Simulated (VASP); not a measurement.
# BaPbSO with PBEsol: from relaxation to properties, part 3 of 6

Wanted: the relaxed cell of BaPbSO and its properties. The cell is invented: it takes the structure of COD entry 5910030, BaO (space group 225 there), with some of its atoms replaced by other elements, volume scaled by an estimate. It may not be a known or stable phase. The atoms of the start are displaced at random from the sites of a R3m cell.

VASP 6.6.1, plane waves and PAW; the level of theory is named at each step.

So far, gap on the k-mesh (eV): step 2 (rough relaxation of the start cell) 1.99; step 3 (full relaxation (PBEsol)) 1.84.

### Step 5. Bands along the symmetry lines (PBEsol)

Level of this step: PBEsol; plane waves and PAW (Pb_d, Ba_sv, S, O); invented cell (VASP).

The mesh alone shows little of the dispersion and can miss band extrema, so KPOINTS_OPT adds a path through the symmetry points after the self-consistent cycle.

INCAR

```
SYSTEM = BaPbSO
PREC = Accurate
ENCUT = 520
EDIFF = 1E-06
NELM = 100
ISMEAR = -1
SIGMA = 0.05
LREAL = .FALSE.
ALGO = Normal
GGA = PS
NBANDS = 32
LORBIT = 11
LWAVE = .FALSE.
LCHARG = .FALSE.
KPAR = 2
```

POSCAR

```
BaPbSO
1.0
    3.5057891512     -2.0284323734      0.0019404956
    3.5057891512      2.0284323734      0.0019404956
   -2.3354016464      0.0000000000      6.6780514396
Pb Ba S O
1 1 1 1
Direct
    0.5032683330      0.5032683330      0.5173146894
    0.9808797546      0.9808797546      0.9443702113
    0.7570610090      0.7570610090      0.2742546812
    0.2549294194      0.2549294194      0.7650364191
```

KPOINTS

```
Automatic mesh
0
Gamma
7 7 4
0 0 0
```

KPOINTS_OPT

```
Line mode
16
Line-mode
Reciprocal
  0.00000000   0.00000000   0.00000000 GAMMA
 -0.50000000  -0.50000000   0.00000000 Y

 -0.50000000  -0.50000000   0.00000000 Y
 -0.53068143  -0.53068143   0.18785566 F

 -0.53068143  -0.53068143   0.18785566 F
 -0.50000000  -0.50000000   0.50000000 L

 -0.50000000  -0.50000000   0.50000000 L
 -0.68677751  -0.31322249   0.50000000 I

 -0.31322249   0.31322249   0.50000000 I1
  0.00000000   0.00000000   0.50000000 Z

  0.00000000   0.00000000   0.50000000 Z
 -0.46931857  -0.46931857   0.81214434 F1

 -0.50000000  -0.50000000   0.00000000 Y
 -0.65610769  -0.34389231   0.00000000 X1

 -0.34389231   0.34389231   0.00000000 X
  0.00000000   0.00000000   0.00000000 GAMMA

  0.00000000   0.00000000   0.00000000 GAMMA
 -0.50000000   0.00000000   0.00000000 N

 -0.50000000   0.00000000   0.50000000 M
  0.00000000   0.00000000   0.00000000 GAMMA
```

PAW data sets: Pb_d, Ba_sv, S and O (PBE family, release 64).

Started as:

```sh
$ mpirun -np 2 vasp_std
```

The log of the run:

```text
[... set-up lines as in an earlier step ...]
 entering main loop
       N       E                     dE             d eps       ncg     rms          rms(c)
DAV:   1     0.330380846517E+03    0.33038E+03   -0.16257E+04  3840   0.114E+03
DAV:   2     0.879605226666E+01   -0.32158E+03   -0.29390E+03  4176   0.315E+02
DAV:   3    -0.238306995823E+02   -0.32627E+02   -0.31988E+02  4824   0.106E+02
DAV:   4    -0.253279088440E+02   -0.14972E+01   -0.14911E+01  5424   0.213E+01
DAV:   5    -0.253632303500E+02   -0.35322E-01   -0.35311E-01  5144   0.290E+00    0.109E+01
DAV:   6    -0.222435259714E+02    0.31197E+01   -0.10080E+01  5032   0.215E+01    0.784E+00
DAV:   7    -0.218290485438E+02    0.41448E+00   -0.32106E+00  5096   0.809E+00    0.322E+00
DAV:   8    -0.217336386076E+02    0.95410E-01   -0.54216E-01  4984   0.422E+00    0.149E+00
DAV:   9    -0.217348932229E+02   -0.12546E-02   -0.55696E-02  4848   0.142E+00    0.404E-01
DAV:  10    -0.217352328320E+02   -0.33961E-03   -0.55717E-03  5472   0.617E-01    0.188E-01
DAV:  11    -0.217354844650E+02   -0.25163E-03   -0.92165E-04  5304   0.175E-01    0.979E-02
DAV:  12    -0.217355413898E+02   -0.56925E-04   -0.35893E-04  4816   0.150E-01    0.156E-02
DAV:  13    -0.217355371746E+02    0.42152E-05   -0.53322E-05  5160   0.519E-02    0.824E-03
DAV:  14    -0.217355384868E+02   -0.13122E-05   -0.87635E-06  5376   0.171E-02    0.549E-03
DAV:  15    -0.217355386546E+02   -0.16782E-06   -0.20003E-06  3672   0.106E-02
   1 F= -.21735539E+02 E0= -.21735539E+02  d E =-.479141E-09
 Start KPOINTS_OPT (optional k-point list driver)
k-point batch [1-60\160]
       N       E                     dE             ncg
DAV:   1     0.647558240048E+04   -0.51826E+05     3840
DAV:   2    -0.121929785699E+05   -0.18669E+05     4072
DAV:   3    -0.141626062652E+05   -0.19696E+04     4792
DAV:   4    -0.142583042467E+05   -0.95698E+02     5552
DAV:   5    -0.142606330035E+05   -0.23288E+01     5008
DAV:   6    -0.142606918535E+05   -0.58850E-01     5688
DAV:   7    -0.142606926216E+05   -0.76806E-03     5040
DAV:   8    -0.142606926307E+05   -0.90846E-05     4400
DAV:   9    -0.142606926311E+05   -0.45976E-06     3168
[...]
k-point batch [121-160\160]
       N       E                     dE             ncg
DAV:   1     0.270794165223E+05   -0.15027E+05     2560
DAV:   2     0.143691035737E+05   -0.12710E+05     2744
DAV:   3     0.130263564516E+05   -0.13427E+04     3208
DAV:   4     0.129626860614E+05   -0.63670E+02     3568
DAV:   5     0.129610422666E+05   -0.16438E+01     3392
DAV:   6     0.129610032548E+05   -0.39012E-01     3648
DAV:   7     0.129610027196E+05   -0.53515E-03     3424
DAV:   8     0.129610027132E+05   -0.63676E-05     2704
DAV:   9     0.129610027129E+05   -0.32648E-06     2080
```

It took 92 s on 2 MPI ranks of Intel Xeon 6975P-C (Granite Rapids), shared host; peak memory 0.81 GiB; 3 min of CPU time.

From OUTCAR (step 5):

```text
   k-points           NKPTS =     60   k-points in BZ     NKDIM =     60   number of bands    NBANDS=     32

   NELECT =      36.0000    total number of electrons

 E-fermi :   4.5210

 k-point     1 :       0.0000    0.0000    0.0000
  band No.  band energies     occupation
    ...
     14       1.9306      2.00000
     15       2.2589      2.00000
     16       2.3714      2.00000
     17       2.6466      2.00000
     18       2.6663      2.00000
     19       6.0100      0.00000
     20       8.2090      0.00000
     21       8.2516      0.00000
     22       8.2656      0.00000
     23       8.7363      0.00000
    ...

  Total       -0.0012245     -0.0065704      0.0168508      0.0000000      0.0000000     -0.0069467
  in kB       -0.0206521     -0.1108139      0.2841973      0.0000000      0.0000000     -0.1171604
  external PRESSURE =       0.0509105 kB  Pullay stress =       0.0000000 kB

 POSITION                                       TOTAL-FORCE (eV/Angst)
 -----------------------------------------------------------------------------------
      2.32057      0.00000      3.45661        -0.000544      0.000000      0.002297
      4.67203      0.00000      6.31036        -0.000283      0.000000     -0.005767
      4.66770      0.00000      1.83443         0.000596      0.000000      0.000414
      0.00079      0.00000      5.10994         0.000231      0.000000      0.003055
 -----------------------------------------------------------------------------------
    total drift:                                0.000048     -0.000000     -0.001785

  FREE ENERGIE OF THE ION-ELECTRON SYSTEM (eV)
  ---------------------------------------------------
  free  energy   TOTEN  =       -21.7355386546 eV

  energy  without entropy=      -21.7355386541  energy(sigma->0) =      -21.73553865

[... 8 parts as in an earlier step ...]

[... 8 further parts left out ...]
```

Spin-orbit coupling is off here; with elements this heavy it splits and shifts levels by tenths of an eV or more.

Numbers from this step:

- SCF cycles: 15
- bands: 32
- pressure: 0.005091 GPa
- least gap on mesh and path: 1.844 eV
- least direct gap on mesh and path: 1.844 eV

The electronic bands at the labelled points (eV, zero at the valence-band top; v1 is the highest filled band, c1 the lowest empty one):

| point | v4 | v3 | v2 | v1 | c1 | c2 | c3 | c4 |
| --- | --- | --- | --- | --- | --- | --- | --- | --- |
| Γ | -1.30 | -1.19 | -0.91 | -0.89 | 2.45 | 4.65 | 4.69 | 4.71 |
| 0.47 of the way | -1.81 | -0.99 | -0.87 | -0.02 | 2.44 | 3.33 | 4.19 | 4.39 |
| Y | -1.67 | -1.37 | -1.29 | -0.82 | 2.85 | 3.13 | 3.64 | 4.48 |
| 0.47 of the way | -1.72 | -1.31 | -1.25 | -0.74 | 2.83 | 3.13 | 3.71 | 4.50 |
| F | -1.84 | -1.18 | -1.13 | -0.54 | 2.77 | 3.15 | 3.91 | 4.55 |
| 0.47 of the way | -2.06 | -0.91 | -0.91 | -0.22 | 2.54 | 3.35 | 4.48 | 4.59 |
| L | -2.16 | -0.80 | -0.78 | -0.06 | 2.39 | 3.54 | 4.61 | 4.98 |
| 0.53 of the way | -2.10 | -1.35 | -0.95 | -0.24 | 3.19 | 3.63 | 3.92 | 5.00 |
| I | -2.39 | -1.12 | -0.93 | -0.15 | 3.09 | 3.36 | 3.90 | 5.02 |
| jump to I1 | -2.39 | -1.12 | -0.93 | -0.15 | 3.09 | 3.36 | 3.90 | 5.02 |
| 0.47 of the way | -1.88 | -1.13 | -0.94 | -0.22 | 3.03 | 3.39 | 4.28 | 4.56 |
| Z | -1.72 | -0.75 | -0.73 | 0.00 | 1.84 | 3.86 | 3.94 | 3.97 |
| 0.47 of the way | -1.55 | -1.24 | -1.19 | -0.47 | 3.00 | 3.59 | 4.09 | 4.42 |
| F1 | -1.84 | -1.18 | -1.13 | -0.54 | 2.77 | 3.15 | 3.91 | 4.55 |
| jump to Y | -1.67 | -1.37 | -1.29 | -0.82 | 2.85 | 3.13 | 3.64 | 4.48 |
| 0.47 of the way | -2.27 | -1.22 | -1.03 | -0.35 | 2.99 | 3.29 | 3.75 | 4.26 |
| X1 | -2.32 | -1.21 | -0.93 | -0.17 | 3.12 | 3.52 | 3.80 | 4.97 |
| jump to X | -2.32 | -1.21 | -0.93 | -0.17 | 3.12 | 3.52 | 3.80 | 4.97 |
| 0.53 of the way | -1.59 | -1.49 | -1.05 | -0.27 | 3.05 | 3.22 | 4.17 | 4.90 |
| Γ | -1.30 | -1.19 | -0.91 | -0.89 | 2.45 | 4.65 | 4.69 | 4.71 |
| 0.53 of the way | -1.86 | -1.28 | -0.90 | -0.30 | 2.75 | 3.49 | 4.57 | 4.70 |
| N | -2.15 | -0.79 | -0.78 | -0.06 | 2.40 | 3.52 | 4.63 | 4.98 |
| jump to M | -1.65 | -1.37 | -1.27 | -0.83 | 2.86 | 3.12 | 3.65 | 4.51 |
| 0.47 of the way | -1.82 | -1.01 | -0.90 | -0.05 | 2.47 | 3.25 | 4.21 | 4.24 |
| Γ | -1.30 | -1.19 | -0.91 | -0.89 | 2.45 | 4.65 | 4.69 | 4.71 |

Of the projections kept (Pb, Ba, S, O), the largest for each band there; the rest of the weight can lie on other orbitals:

| point | v4 | v3 | v2 | v1 | c1 | c2 | c3 | c4 |
| --- | --- | --- | --- | --- | --- | --- | --- | --- |
| Γ | S 0.45 | O 0.50 | S 0.83 | S 0.84 | Pb 0.60 | Pb 0.74 | Pb 0.74 | Ba 0.62 |
| Y | S 0.58 | O 0.67 | O 0.68 | O 0.47 | Pb 0.37 | Ba 0.51 | Pb 0.42 | Pb 0.58 |
| F | S 0.46 | O 0.58 | O 0.63 | O 0.51 | Pb 0.35 | Ba 0.50 | Pb 0.44 | Pb 0.61 |
| L | S 0.42 | O 0.62 | O 0.59 | O 0.53 | Pb 0.33 | Ba 0.39 | Pb 0.72 | Pb 0.48 |
| I | S 0.37 | O 0.71 | O 0.72 | O 0.52 | Pb 0.35 | Pb 0.42 | Pb 0.40 | Ba 0.52 |
| I1 | S 0.37 | O 0.71 | O 0.72 | O 0.52 | Pb 0.35 | Pb 0.42 | Pb 0.40 | Ba 0.52 |

The path finds the gap of the mesh within 0.02 eV, so the mesh comes close to both band edges.

### Step 6. Total and projected DOS (PBEsol)

Here the states are counted by energy and projected on the atoms. The mesh is finer than in the run before.

INCAR: that of step 5 with these lines changed.

```diff
@@ -5,3 +5,3 @@
 NELM = 100
-ISMEAR = -1
+ISMEAR = -5
 SIGMA = 0.05
@@ -15 +15,2 @@
 KPAR = 2
+NEDOS = 2001
```

POSCAR is that of step 5.

KPOINTS

```
Automatic mesh
0
Gamma
10 10 5
0 0 0
```

Started as:

```sh
$ mpirun -np 2 vasp_std
```

The log of the run:

```text
[... set-up lines as in an earlier step ...]
 entering main loop
       N       E                     dE             d eps       ncg     rms          rms(c)
DAV:   1     0.331359542493E+03    0.33136E+03   -0.16224E+04  9024   0.113E+03
DAV:   2     0.931598255378E+01   -0.32204E+03   -0.29532E+03  9592   0.315E+02
DAV:   3    -0.238244296009E+02   -0.33140E+02   -0.32490E+02 11448   0.107E+02
DAV:   4    -0.253236899505E+02   -0.14993E+01   -0.14927E+01 12592   0.214E+01
DAV:   5    -0.253631054817E+02   -0.39416E-01   -0.39405E-01 12136   0.306E+00    0.109E+01
DAV:   6    -0.222430651133E+02    0.31200E+01   -0.10115E+01 11784   0.215E+01    0.785E+00
DAV:   7    -0.218290589465E+02    0.41401E+00   -0.32164E+00 12016   0.809E+00    0.322E+00
DAV:   8    -0.217337037078E+02    0.95355E-01   -0.54146E-01 11800   0.423E+00    0.149E+00
DAV:   9    -0.217349475597E+02   -0.12439E-02   -0.55847E-02 11504   0.142E+00    0.402E-01
DAV:  10    -0.217352752526E+02   -0.32769E-03   -0.55924E-03 12848   0.619E-01    0.190E-01
DAV:  11    -0.217355354780E+02   -0.26023E-03   -0.92597E-04 12448   0.175E-01    0.980E-02
DAV:  12    -0.217355911206E+02   -0.55643E-04   -0.35620E-04 11256   0.149E-01    0.153E-02
DAV:  13    -0.217355874931E+02    0.36275E-05   -0.52370E-05 12112   0.513E-02    0.829E-03
DAV:  14    -0.217355888161E+02   -0.13230E-05   -0.87062E-06 12664   0.173E-02    0.555E-03
DAV:  15    -0.217355889477E+02   -0.13164E-06   -0.21076E-06  8952   0.108E-02
   1 F= -.21735589E+02 E0= -.21735589E+02  d E =0.000000E+00
```

It took 89 s on 2 MPI ranks; peak memory 1 GiB; 2.9 min of CPU time.

OUTCAR, selected parts (step 6):

```text
   k-points           NKPTS =    141   k-points in BZ     NKDIM =    141   number of bands    NBANDS=     32

   NELECT =      36.0000    total number of electrons

 E-fermi :   3.5110

 k-point     1 :       0.0000    0.0000    0.0000
  band No.  band energies     occupation
    ...
     14       1.9307      2.00000
     15       2.2589      2.00000
     16       2.3715      2.00000
     17       2.6464      2.00000
     18       2.6661      2.00000
     19       6.0099      0.00000
     20       8.2090      0.00000
     21       8.2516      0.00000
     22       8.2656      0.00000
     23       8.7363      0.00000
    ...

  Total       -0.0017043     -0.0072355      0.0192785      0.0000000      0.0000000     -0.0069317
  in kB       -0.0287434     -0.1220311      0.3251429      0.0000000      0.0000000     -0.1169069
  external PRESSURE =       0.0581228 kB  Pullay stress =       0.0000000 kB

 POSITION                                       TOTAL-FORCE (eV/Angst)
 -----------------------------------------------------------------------------------
      2.32057      0.00000      3.45661        -0.000536      0.000000      0.003360
      4.67203      0.00000      6.31036        -0.000264      0.000000     -0.006005
      4.66770      0.00000      1.83443         0.000600      0.000000     -0.000249
      0.00079      0.00000      5.10994         0.000200      0.000000      0.002894
 -----------------------------------------------------------------------------------
    total drift:                                0.000047     -0.000000     -0.001911

  FREE ENERGIE OF THE ION-ELECTRON SYSTEM (eV)
  ---------------------------------------------------
  free  energy   TOTEN  =       -21.7355889477 eV

  energy  without entropy=      -21.7355889477  energy(sigma->0) =      -21.73558895

[... 7 parts as in an earlier step ...]

[... 9 further parts left out ...]
```

Numbers from this step:

- irreducible k-points: 141
- Fermi energy: 3.511 eV
- pressure: 0.005812 GPa
- valence top at k: 0.5, 0, 0
- conduction bottom at k: 0, 0, 0.4
- least direct gap at k: 0, 0, 0.4
- gap on the k-mesh: 1.970 eV
- least direct gap on the k-mesh: 2.006 eV

The density of states has structure finer than the step of the table below, so its rows give means over 1 eV, whole bins alone (the curve runs from -12.0 to 7.14 eV). Peaks (eV: height): total -10.9: 11.4, -10.6: 10.2, -1.1: 9.02, -0.2: 8.41; O p -1.7: 1.40, -1.1: 3.42, -0.2: 2.63; S p -7.2: 0.312, -2.0: 1.14, -0.9: 1.64, -0.2: 1.53; Pb p 3.0: 0.817, 3.4: 0.673, 4.3: 0.897, 4.5: 1.03; Ba d 3.4: 0.655, 4.2: 0.631, 5.0: 0.706, 6.0: 0.766.

States under -12.0 eV and over 7.1 eV are left out. The density of states by energy, zero at the valence-band top; means over each step; 7 of 10 lines; values in states/eV/cell:

| energy (eV) | total | O p | S p | Pb p | Ba d | Ba p | Pb s |
| --- | --- | --- | --- | --- | --- | --- | --- |
| -11 | 5.72 | 0.0308 | 0.0110 | 0.0110 | 0.00431 | 4.26 | 0.0477 |
| -10 | 0.271 | 6.9e-4 | 7.5e-4 | 0.00132 | 1.5e-4 | 0.132 | 0.00367 |
| -9 | 0 | 0 | 0 | 0 | 0 | 0 | 0 |
| -8 | 0 | 0 | 0 | 0 | 0 | 0 | 0 |
| -7 | 2.00 | 0.0259 | 0.0716 | 0.00226 | 0.00701 | 0.0376 | 1.11 |
| -6 | 0 | 0 | 0 | 0 | 0 | 0 | 0 |
| -5 | 0 | 0 | 0 | 0 | 0 | 0 | 0 |
| -4 | 0 | 0 | 0 | 0 | 0 | 0 | 0 |
| -3 | 1.66 | 0.157 | 0.380 | 0.157 | 0.0316 | 0.0300 | 0.00972 |
| -2 | 4.24 | 0.980 | 0.802 | 0.274 | 0.146 | 0.0652 | 0.0195 |
| -1 | 4.16 | 1.53 | 0.740 | 0.0430 | 0.104 | 0.0933 | 0.0189 |
| 0 | 1.95 | 0.602 | 0.358 | 0.0168 | 0.0589 | 0.0442 | 0.224 |
| 1 | 0 | 0 | 0 | 0 | 0 | 0 | 0 |
| 2 | 0.0749 | 0.00148 | 0.00400 | 0.0177 | 0.00190 | 8.7e-4 | 9.4e-4 |
| 3 | 2.92 | 0.222 | 0.176 | 0.509 | 0.340 | 0.0387 | 0.0159 |
| 4 | 3.21 | 0.207 | 0.169 | 0.660 | 0.462 | 0.0247 | 0.00916 |
| 5 | 2.51 | 0.139 | 0.109 | 0.421 | 0.529 | 0.0206 | 0.00335 |
| 6 | 1.66 | 0.0336 | 0.0880 | 0.126 | 0.558 | 0.0196 | 0.00273 |

The gap on this mesh is 1.97 eV, over the 1.84 eV of the band run, since this mesh misses a band edge. In the top eV of the valence band the largest shares in the PAW spheres are O p 33 %, S p 19 % and Pb s 6 %; in the lowest eV of the conduction band, Pb p 20 %, Ba d 7 % and O p 6 %. The rest lies in smaller channels or between the spheres.

(Continued in part 4 of 6.)

[Lines on the potential files, build, host, timing and source positions are cut from VASP's logs without a mark.]

[Logs are printed without paths, hosts, clocks, repeated set-up lines and the standing remarks that a program may print on its own settings, such as how far it seeks lower states.]

[Hosts, paths, dates, database ids (printed as entryN), source tags and the programs' standing remarks are cut or masked in the printed files.]

[A measured line is paired with the nearest computed mode of its activity, which favours agreement.]

[In band tables of VASP the shares of atoms and orbitals are scaled to a sum of 1 inside the atoms' spheres.]
